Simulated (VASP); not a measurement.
# GW on GaP

Wanted: how far GW moves the Kohn-Sham levels of GaP. The cell is of the zinc-blende type, one of the forms listed for this formula. The start is a cell from a database of measured crystal structures.

Calculated with VASP 6.6.1; PBE; plane waves and PAW (Ga_d_GW, P_GW), in the first sound run; inputs show where later runs differ.

**1. The starting structure**

It takes space group F-43m (No. 216, cubic). The conventional cell has a = 5.451 Å, b = 5.451 Å, c = 5.451 Å, α = 90.00°, β = 90.00°, γ = 90.00°. Nearest to Ga lie 4 P at 2.36 Å. P has 4 Ga at 2.36 Å nearest. Farther neighbours are not listed.

**2. Empty bands**

ALGO = Exact makes the empty bands from the converged ground state in one step. LOPTICS writes the k-derivatives of the orbitals (WAVEDER), which give the long-wavelength limit of the screening.

INCAR

```
SYSTEM = GaP
PREC = Accurate
ENCUT = 430
ISMEAR = 0
SIGMA = 0.01
LREAL = .FALSE.
GGA = PE
NBANDS = 96
ALGO = Exact
NELM = 1
LWAVE = .TRUE.
LCHARG = .FALSE.
LOPTICS = .TRUE.
NEDOS = 1000
CSHIFT = 0.1
```

POSCAR

```
GaP
1.0
    0.0000000000      2.7252500000      2.7252500000
    2.7252500000      0.0000000000      2.7252500000
    2.7252500000      2.7252500000      0.0000000000
Ga P
1 1
Direct
    0.0000000000      0.0000000000      0.0000000000
    0.2500000000      0.2500000000      0.2500000000
```

KPOINTS

```
Automatic mesh
0
Gamma
6 6 6
0 0 0
```

PAW data sets: Ga_d_GW and P_GW (PBE family, release 64).

Run with:

```bash
$ mpirun -np 8 vasp_std
```

Output:

```text
[banner, memory and clock lines left out]
running    8 mpi-ranks, on    1 nodes
 distrk:  each k-point on    8 cores,    1 groups
 distr:  one band on    1 cores,    8 groups

 POSCAR found type information on POSCAR GaP
 POSCAR found :  2 types and       2 ions
|                                                                             |
|           W    W    AA    RRRRR   N    N  II  N    N   GGGG   !!!           |
|           W    W   A  A   R    R  NN   N  II  NN   N  G    G  !!!           |
|           W    W  A    A  R    R  N N  N  II  N N  N  G       !!!           |
|           W WW W  AAAAAA  RRRRR   N  N N  II  N  N N  G  GGG   !            |
|           WW  WW  A    A  R   R   N   NN  II  N   NN  G    G                |
|           W    W  A    A  R    R  N    N  II  N    N   GGGG   !!!           |
|                                                                             |
|     For optimal performance we recommend to set                             |
|       NCORE = 2 up to number-of-cores-per-socket                            |
|     NCORE specifies how many cores store one orbital (NPAR=cpu/NCORE).      |
|     This setting can greatly improve the performance of VASP for DFT.       |
|     The default, NCORE=1 might be grossly inefficient on modern             |
|     multi-core architectures or massively parallel machines. Do your        |
|     Unfortunately you need to use the default for GW and RPA                |
|     calculations (for HF NCORE is supported but not extensively tested      |
|     yet).                                                                   |
|                                                                             |

 LDA part: xc-table for (Slater+PW92), standard interpolation
 found WAVECAR, reading the header
  number of bands has changed, file:    15 present:    96
  trying to continue reading WAVECAR, but it might fail
 POSCAR, INCAR and KPOINTS ok, starting setup
 FFT: planning ... GRIDC
 FFT: planning ... GRID_SOFT
 FFT: planning ... GRID
 reading WAVECAR
 random initialization beyond band           15
 the WAVECAR file was read successfully
 initial charge from wavefunction
 entering main loop
       N       E                     dE             d eps       ncg     rms          rms(c)
DIA:   1    -0.908161938755E+01   -0.90816E+01    0.00000E+00     0   0.000E+00
   1 F= -.90816194E+01 E0= -.90816194E+01  d E =-.965551E-13
 writing wavefunctions
 optical routines
 imaginary and real dielectric function
 recalculating local potential from charge density
 direction            1
 direction            2
 direction            3
```

Elapsed: 4.6 s, on 8 MPI ranks of Intel Xeon 6975P-C (Granite Rapids), shared host; peak memory 1.2 GiB.

Lines that name or quote the potential files are left out of all logs, and their timing lines are given in words.

OUTCAR, selected parts (step 2):

```text
ion  position               nearest neighbor table
   1  0.000  0.000  0.000-   2 2.36   2 2.36   2 2.36   2 2.36
   2  0.250  0.250  0.250-   1 2.36   1 2.36   1 2.36   1 2.36

  LATTYP: Found a face centered cubic cell.
 ALAT       =     5.4505000000

 Subroutine GETGRP returns: Found 24 space group operations
 (whereof 24 operations were pure point group operations)

The static configuration has the point symmetry T_d .

 Found     16 irreducible k-points:

   k-points           NKPTS =     16   k-points in BZ     NKDIM =     16   number of bands    NBANDS=     96

   dimension x,y,z NGX =    28 NGY =   28 NGZ =   28
   dimension x,y,z NGXF=    56 NGYF=   56 NGZF=   56

   ENCUT  =  430.0 eV  31.60 Ry    5.62 a.u.   6.52  6.52  6.52*2*pi/ulx,y,z

   NELECT =      18.0000    total number of electrons

 k-points in reciprocal lattice and weights: Automatic mesh
   0.00000000  0.00000000  0.00000000       0.005
   0.16666667  0.00000000  0.00000000       0.037
   0.33333333  0.00000000  0.00000000       0.037
   0.50000000  0.00000000  0.00000000       0.019
   0.16666667  0.16666667  0.00000000       0.028
   0.33333333  0.16666667  0.00000000       0.111
   0.50000000  0.16666667  0.00000000       0.111
  -0.33333333  0.16666667  0.00000000       0.111
  -0.16666667  0.16666667  0.00000000       0.056
[...]
-0.33333333  0.33333333  0.16666667       0.111
  -0.33333333  0.50000000  0.16666667       0.056

 average (electrostatic) potential at core
       1 -65.6673       2 -74.8219

 E-fermi :   4.4103

 k-point     1 :       0.0000    0.0000    0.0000
  band No.  band energies     occupation
    ...
      5     -10.0904      2.00000
      6      -8.1293      2.00000
      7       4.3650      2.00000
      8       4.3650      2.00000
      9       4.3650      2.00000
     10       6.1861      0.00000
     11       8.2449      0.00000
     12       8.2449      0.00000
     13       8.2449      0.00000
     14      13.1806      0.00000
    ...

 k-point     2 :       0.1667    0.0000    0.0000
  band No.  band energies     occupation
    ...
      5     -10.0901      2.00000
      6      -7.7733      2.00000
      7       1.9759      2.00000
      8       3.9940      2.00000
      9       3.9940      2.00000
     10       6.7746      0.00000
     11       8.7936      0.00000
     12       8.7936      0.00000
     13       9.3895      0.00000
     14      13.2909      0.00000
    ...

 k-point     3 :       0.3333    0.0000    0.0000
  band No.  band energies     occupation
    ...
      5     -10.0867      2.00000
      6      -6.8267      2.00000
      7      -0.8448      2.00000
      8       3.4580      2.00000
      9       3.4580      2.00000
     10       6.2599      0.00000
     11       9.1700      0.00000
     12       9.1700      0.00000
     13      11.9614      0.00000
     14      13.9680      0.00000
    ...

  Total        0.6261627      0.6261627      0.6261627      0.0000000      0.0000000     -0.0000000
  in kB       24.7827046     24.7827046     24.7827046      0.0000000      0.0000000     -0.0000000
  external PRESSURE =      24.7827046 kB  Pullay stress =       0.0000000 kB

  energy-cutoff  :      430.00
  volume of cell :       40.48
      direct lattice vectors                 reciprocal lattice vectors
     0.000000000  2.725250000  2.725250000    -0.183469406  0.183469406  0.183469406
     2.725250000  0.000000000  2.725250000     0.183469406 -0.183469406  0.183469406
     2.725250000  2.725250000  0.000000000     0.183469406  0.183469406 -0.183469406

 POSITION                                       TOTAL-FORCE (eV/Angst)
 -----------------------------------------------------------------------------------
      0.00000      0.00000      0.00000         0.000000      0.000000      0.000000
      1.36262      1.36262      1.36262        -0.000000     -0.000000     -0.000000
 -----------------------------------------------------------------------------------
    total drift:                                0.000011      0.000011      0.000011

  FREE ENERGIE OF THE ION-ELECTRON SYSTEM (eV)
  ---------------------------------------------------
  free  energy   TOTEN  =        -9.0816193876 eV

  energy  without entropy=       -9.0816193876  energy(sigma->0) =       -9.08161939

 plasma frequency squared (from intraband transitions) (eV^2)
  --------------------------------------------------------------------------------------
       0.000       0.000      -0.000
      -0.000       0.000       0.000
      -0.000       0.000       0.000

[... 3 further parts left out ...]
```

The gap is read on the k-mesh alone, so it is an upper bound where the band edges lie off the mesh.

Numbers from this step:

```yaml
gap_on_the_k_mesh: 1.647 eV
least_direct_gap_on_the_k_mesh: 1.821 eV
```

WAVECAR now holds 96 bands for 18 electrons. Its independent-particle dielectric tensor has xx, yy, zz = 13.3, 13.3, 13.3 on this mesh, which isn't tested for convergence in mesh or bands and lacks local fields.

**3. G0W0, ENCUTGW 100, bands in the sums 96**

This step: G0W0 on PBE; plane waves and PAW (Ga_d_GW, P_GW) (VASP 6.6.1).

G0W0 keeps orbitals and screening fixed and shifts each of the lowest NBANDSGW levels once.

INCAR

```
SYSTEM = GaP
PREC = Accurate
ENCUT = 430
ISMEAR = 0
SIGMA = 0.01
LREAL = .FALSE.
GGA = PE
NBANDS = 96
ALGO = EVGW0
NELMGW = 1
ENCUTGW = 100
NOMEGA = 48
PRECFOCK = Fast
NBANDSGW = 24
LWAVE = .FALSE.
LCHARG = .FALSE.
```

POSCAR is that of step 2.

KPOINTS is that of step 2.

Run with:

```bash
$ mpirun -np 8 vasp_std
```

Output:

```text
[banner, memory and clock lines left out]
running    8 mpi-ranks, on    1 nodes
 distrk:  each k-point on    8 cores,    1 groups
 distr:  one band on    1 cores,    8 groups

 POSCAR found type information on POSCAR GaP
 POSCAR found :  2 types and       2 ions
 [... a notice as in an earlier step ...]

|                                                                             |
|           W    W    AA    RRRRR   N    N  II  N    N   GGGG   !!!           |
|           W    W   A  A   R    R  NN   N  II  NN   N  G    G  !!!           |
|           W    W  A    A  R    R  N N  N  II  N N  N  G       !!!           |
|           W WW W  AAAAAA  RRRRR   N  N N  II  N  N N  G  GGG   !            |
|           WW  WW  A    A  R   R   N   NN  II  N   NN  G    G                |
|           W    W  A    A  R    R  N    N  II  N    N   GGGG   !!!           |
|                                                                             |
|     The default for ENCUTGWSOFT is different in this version of VASP.       |
|     please manually set ENCUTGWSOFT =100 in the INCAR file.                 |
|                                                                             |

 LDA part: xc-table for (Slater+PW92), standard interpolation
 found WAVECAR, reading the header
 POSCAR, INCAR and KPOINTS ok, starting setup
 FFT: planning ... GRIDC
 FFT: planning ... GRID_SOFT
 FFT: planning ... GRID
 reading WAVECAR
 the WAVECAR file was read successfully
 initial charge from wavefunction
 available memory per node:     26.50 GB, setting MAXMEM to     27133

 The Fermi energy was updated, please check that it is located mid-gap
 values below the HOMO (VB) or above the LUMO (CB) will cause erroneous energies
 E-fermi :   5.1885

 calculate exact exchange contribution
 the WAVEDER file was read successfully
energies w=
    0.000    0.000    0.590    0.000    1.177    0.000    1.760    0.000
    2.336    0.000    2.904    0.000    3.462    0.000    4.010    0.000
    4.549    0.000    5.077    0.000    5.596    0.000    6.107    0.000
    6.610    0.000    7.107    0.000    7.600    0.000    8.090    0.000
    8.579    0.000    9.069    0.000    9.562    0.000   10.061    0.000
   10.568    0.000   11.085    0.000   11.616    0.000   12.165    0.000
   12.734    0.000   13.329    0.000   13.954    0.000   14.615    0.000
   15.319    0.000   16.076    0.000   16.894    0.000   17.786    0.000
   18.767    0.000   19.857    0.000   21.081    0.000   22.470    0.000
   24.065    0.000   25.925    0.000   28.127    0.000   30.782    0.000
   34.050    0.000   38.179    0.000   43.560    0.000   50.865    0.000
   61.333    0.000   77.550    0.000  105.944    0.000  168.162    0.000
 responsefunction array rank=      96
 LDA part: xc-table for (Slater+PW92), standard interpolation

 min. memory requirement per mpi rank    181.0 MB, per node   1447.8 MB

 allocating   6 responsefunctions rank=    96
 shmem allocating  48 responsefunctions rank=    96
 response function shared by NCSHMEM nodes    1
 Doing            6  frequencies on each core in blocks of           48
NQ=   1    0.0000    0.0000    0.0000,
|.........|.........|.........|.........|.........|.........|.........|.........
 performed        411000 updates of chi_q(r,r)
 total number of BLAS operations         26.11 Gflops
NQ=   2    0.1667    0.0000    0.0000,
|.........|.........|.........|.........|.........|.........|.........|.........
 performed       1136000 updates of chi_q(r,r)
 total number of BLAS operations         78.48 Gflops
NQ=   3    0.3333    0.0000    0.0000,
|.........|.........|.........|.........|.........|.........|.........|.........
 performed       1861000 updates of chi_q(r,r)
 total number of BLAS operations        127.59 Gflops
NQ=   4    0.5000    0.0000    0.0000,
|.........|.........|.........|.........|.........|.........|.........|.........
 performed       2475000 updates of chi_q(r,r)
 total number of BLAS operations        167.42 Gflops
NQ=   5    0.1667    0.1667    0.0000,
|.........|.........|.........|.........|.........|.........|.........|.........
 performed       3200000 updates of chi_q(r,r)
 total number of BLAS operations        209.35 Gflops
NQ=   6    0.3333    0.1667    0.0000,
|.........|.........|.........|.........|.........|.........|.........|.........
 performed       4321000 updates of chi_q(r,r)
 total number of BLAS operations        280.42 Gflops
NQ=   7    0.5000    0.1667    0.0000,
|.........|.........|.........|.........|.........|.........|.........|.........
 performed       5442000 updates of chi_q(r,r)
 total number of BLAS operations        358.03 Gflops
NQ=   8   -0.3333    0.1667    0.0000,
|.........|.........|.........|.........|.........|.........|.........|.........
 performed       6563000 updates of chi_q(r,r)
 total number of BLAS operations        430.71 Gflops
NQ=   9   -0.1667    0.1667    0.0000,
|.........|.........|.........|.........|.........|.........|.........|.........
 performed       7537000 updates of chi_q(r,r)
 total number of BLAS operations        495.25 Gflops
NQ=  10    0.3333    0.3333    0.0000,
|.........|.........|.........|.........|.........|.........|.........|.........
 performed       8262000 updates of chi_q(r,r)
 total number of BLAS operations        540.18 Gflops
NQ=  11    0.5000    0.3333    0.0000,
|.........|.........|.........|.........|.........|.........|.........|.........
 performed       9383000 updates of chi_q(r,r)
 total number of BLAS operations        621.16 Gflops
NQ=  12   -0.3333    0.3333    0.0000,
|.........|.........|.........|.........|.........|.........|.........|.........
 performed      10357000 updates of chi_q(r,r)
 total number of BLAS operations        685.70 Gflops
NQ=  13    0.5000    0.5000    0.0000,
|.........|.........|.........|.........|.........|.........|.........|.........
 performed      10907000 updates of chi_q(r,r)
 total number of BLAS operations        722.95 Gflops
NQ=  14    0.5000    0.3333    0.1667,
|.........|.........|.........|.........|.........|.........|.........|.........
 performed      12166000 updates of chi_q(r,r)
 total number of BLAS operations        806.42 Gflops
NQ=  15   -0.3333    0.3333    0.1667,
|.........|.........|.........|.........|.........|.........|.........|.........
 performed      13352000 updates of chi_q(r,r)
 total number of BLAS operations        890.26 Gflops
NQ=  16   -0.3333    0.5000    0.1667,
|.........|.........|.........|.........|.........|.........|.........|.........
 performed      14330000 updates of chi_q(r,r)
 total number of BLAS operations        956.54 Gflops
 resolving degeneracies of screened two electron integrals

 calculate QP shifts <psi_nk| G(iteration)W_0 |psi_nk>: iteration 1
 entering main loop
```

Run time: 67 s. Hardware: 8 MPI ranks; peak memory 1.9 GiB.

OUTCAR, selected parts (step 3):

```text
The static configuration has the point symmetry T_d .

 Found     16 irreducible k-points:

   k-points           NKPTS =     16   k-points in BZ     NKDIM =    216   number of bands    NBANDS=     96

   NELECT =      18.0000    total number of electrons

 E-fermi :   5.1885

 QP shifts <psi_nk| G(iteration)W_0 |psi_nk>: iteration 1
 for sc-GW calculations column KS-energies equals QP-energies in previous step
 and V_xc(KS)=  KS-energies - (<T + V_ion + V_H > + <T+V_H+V_ion>^1  + <V_x>^1)
 k-point   1 :       0.0000    0.0000    0.0000
  band No.  KS-energies  QP-energies   sigma(KS)   V_xc(KS)     V^pw_x(r,r')   Z            occupation Imag(sigma)
    ...
      6      -8.1293      -8.5134     -11.9662     -11.3657     -18.6847       0.6396       2.0000       1.0455
      7       4.3650       3.9348     -13.1747     -12.6105     -14.3547       0.7626       2.0000       0.0527
      8       4.3650       3.9348     -13.1747     -12.6105     -14.3547       0.7626       2.0000       0.0527
      9       4.3650       3.9348     -13.1747     -12.6105     -14.3547       0.7626       2.0000       0.0527
     10       6.1861       6.6764     -10.9919     -11.6286      -7.1651       0.7701       0.0000      -0.0662
     11       8.2449       8.5418     -10.1013     -10.4894      -5.9230       0.7649       0.0000      -0.0851
     12       8.2449       8.5418     -10.1013     -10.4894      -5.9230       0.7649       0.0000      -0.0851
     13       8.2449       8.5418     -10.1013     -10.4894      -5.9230       0.7649       0.0000      -0.0851
    ...

 k-point   2 :       0.1667    0.0000    0.0000
  band No.  KS-energies  QP-energies   sigma(KS)   V_xc(KS)     V^pw_x(r,r')   Z            occupation Imag(sigma)
    ...
      6      -7.7733      -8.1921     -12.1984     -11.5539     -18.8044       0.6498       2.0000       1.0083
      7       1.9759       1.5209     -12.5163     -11.9046     -14.3439       0.7440       2.0000       0.0795
      8       3.9940       3.5463     -12.9596     -12.3719     -14.2198       0.7618       2.0000       0.0549
      9       3.9940       3.5463     -12.9596     -12.3719     -14.2198       0.7618       2.0000       0.0549
     10       6.7746       7.1829     -10.6046     -11.1354      -6.7128       0.7694       0.0000      -0.0711
     11       8.7936       9.1044     -10.2605     -10.6697      -5.9183       0.7594       0.0000      -0.0948
     12       8.7936       9.1044     -10.2605     -10.6697      -5.9183       0.7594       0.0000      -0.0948
     13       9.3895       9.6984     -10.5987     -11.0088      -6.1464       0.7532       0.0000      -0.1066
    ...

 k-point   3 :       0.3333    0.0000    0.0000
  band No.  KS-energies  QP-energies   sigma(KS)   V_xc(KS)     V^pw_x(r,r')   Z            occupation Imag(sigma)
    ...
      6      -6.8267      -7.2902     -12.6777     -11.9842     -18.9774       0.6683       2.0000       0.9050
      7      -0.8448      -1.3645     -12.0098     -11.2800     -15.1885       0.7120       2.0000       0.2066
      8       3.4580       2.9794     -12.7760     -12.1442     -14.2290       0.7575       2.0000       0.0603
      9       3.4580       2.9794     -12.7760     -12.1442     -14.2290       0.7575       2.0000       0.0603
     10       6.2599       6.6151     -10.3976     -10.8563      -6.6479       0.7742       0.0000      -0.0683
     11       9.1700       9.4521     -10.0631     -10.4352      -5.5964       0.7582       0.0000      -0.1041
     12       9.1700       9.4521     -10.0631     -10.4352      -5.5964       0.7582       0.0000      -0.1041
     13      11.9614      12.1858     -10.1159     -10.4200      -4.7456       0.7377       0.0000      -0.2279
    ...

[... 7 parts as in an earlier step ...]

[... 5 further parts left out ...]
```

Numbers from this step:

* quasiparticle gap on the mesh: 2.085 eV
* smallest direct quasiparticle gap on the mesh: 2.742 eV
* gap of the starting orbitals on the mesh: 1.647 eV

GW takes the gap from 1.647 to 2.085 eV. Spin-orbit coupling is left out. The value holds for 96 bands, ENCUTGW = 100 eV and this mesh, and isn't shown to be converged in them.

(Continued in part 2 of 3.)

[Lines on the potential files, build, host, timing and source positions are cut from VASP's logs without a mark.]

[Logs are printed without paths, hosts, clocks, repeated set-up lines and the standing remarks that a program may print on its own settings, such as how far it seeks lower states.]

[Hosts, paths, dates, database ids (printed as entryN), source tags and the programs' standing remarks are cut or masked in the printed files.]

[Pressures printed for these runs are not shown converged in the cutoff: they can be off by several GPa and have the wrong sign.]

[In band tables of VASP the shares of atoms and orbitals are scaled to a sum of 1 inside the atoms' spheres.]
